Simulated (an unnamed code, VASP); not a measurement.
**CuW: VASP beside the unnamed code**

```
W Cu
1.0
     2.96711    0.00000    0.00000
     0.00000    2.96711    0.00000
     0.00000    0.00000    2.96711
W Cu
1 1
Cartesian
  0.0000 0.0000 0.0000
  1.4836 1.4836 1.4836
```

The cell was built by a generator and needn't be a form met in nature.

Alike in both runs: task relaxation of cell and atoms; functional PBE; k mesh 6 × 6 × 6; no spin polarisation.

```csv
,VASP,unnamed code
version,VASP 6.6.1,unnamed code
potentials or method,"VASP PAW PBE potentials, release 64 (W_sv, Cu)",PAW plane waves
plane-wave cutoff (eV),600,420
occupations,"fermi-dirac, width 0.1 eV",fermi-dirac
valence electrons in the cell,25,33
```

VASP gave:

| Quantity | Value |
| --- | --- |
| gap on the k mesh at the Fermi level, each at its own relaxed structure (eV) | none |
| relaxed volume (Å³/atom) | 14.04 |
| relaxed cell length with the largest relative difference (Å) | 3.040 |
| energy change over the relaxation (meV/atom) | -56 |

Problem. Estimate the unnamed code's values.

Solution. gap on the k mesh at the Fermi level, each at its own relaxed structure (eV): none; relaxed volume (Å³/atom): 14.01; relaxed cell length with the largest relative difference (Å): 3.037; energy change over the relaxation (meV/atom): -53.

A gap of «none» marks a metal or a gap that the smearing closes. The two sets of potentials don't hold the same shells in valence.

Spin-orbit coupling is left out, which matters for the levels of W.
